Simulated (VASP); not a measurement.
A run of VASP 6.6.1 is set up as follows.

The input INCAR:

```
PREC     = Accurate       # precision mode
ENCUT    = 600            # plane-wave cutoff, eV
EDIFF    = 1E-7           # SCF threshold, eV
ISMEAR   = 0              # smearing method
SIGMA    = 0.03           # smearing width, eV
LREAL    = F              # projectors in reciprocal space
LASPH    = T              # aspherical terms in the spheres
NELM     = 80             # most SCF steps
ALGO     = Normal         # electronic algorithm
ISIF     = 3              # what is computed and relaxed
LWAVE    = F              # write WAVECAR
LCHARG   = F              # write CHGCAR
GGA      = PE             # functional
IVDW     = 12             # dispersion correction
IBRION   = 2              # ionic algorithm
NSW      = 90             # ionic steps
EDIFFG   = -0.005         # ionic threshold
PSTRESS  = 204.0
```

File KPOINTS:

```
regular mesh
0
Gamma
  11 11 11
```

Contents of POSCAR:

```
MoN2                                    
1.0
    1.5149849173      0.8746769402      3.5961372988
   -1.5149849173      0.8746769402      3.5961372988
   -0.0000000000     -1.7493538983      3.5961373005
  Mo              N             
     1     2
Direct
     0.0085218885803960    0.0085218885803960    0.0085218885832040
     0.2312611564545499    0.2312611564545499    0.2312611564677856
     0.4202169549650580    0.4202169549650580    0.4202169549490142
```

Potentials or basis: VASP PAW PBE potentials, release 64 (Mo_sv, N).

Launch:

```sh
$ cat potpaw_PBE.64/Mo_sv/POTCAR potpaw_PBE.64/N/POTCAR > POTCAR
$ mpirun -np 1 vasp_std > vasp.out
```

**Question.** Estimate the dispersion energy per atom.

**Answer.** -0.337 eV.

**Question.** Estimate the space group after relaxing (to 0.05 Å).

**Answer.** R3m (No. 160).

**Question.** Estimate the band gap on the k mesh.

**Answer.** None (metal or under the smearing width).

**Question.** Predict the relaxed cell.

**Answer.** a = 3.997 Å, b = 3.997 Å, c = 3.997 Å, α = 44.56°, β = 44.56°, γ = 44.56°.

Final structure:
```
Mo N
1.0
     1.51509    0.87474    3.59326
    -1.51509    0.87474    3.59326
     0.00000   -1.74947    3.59326
Mo N
1 2
Direct
  0.00854 0.00854 0.00854
  0.23121 0.23121 0.23121
  0.42026 0.42026 0.42026
```

Caveat: the cell is relaxed towards a set pressure, so the enthalpy falls and the energy may rise.

Timing: the PBE+D3(BJ) cell relaxation behind this (3 atoms in its input) took 3.3 min of wall time on one MPI rank of AMD EPYC 9R45 (Zen 5). The host was shared with other jobs, which can slow a run.
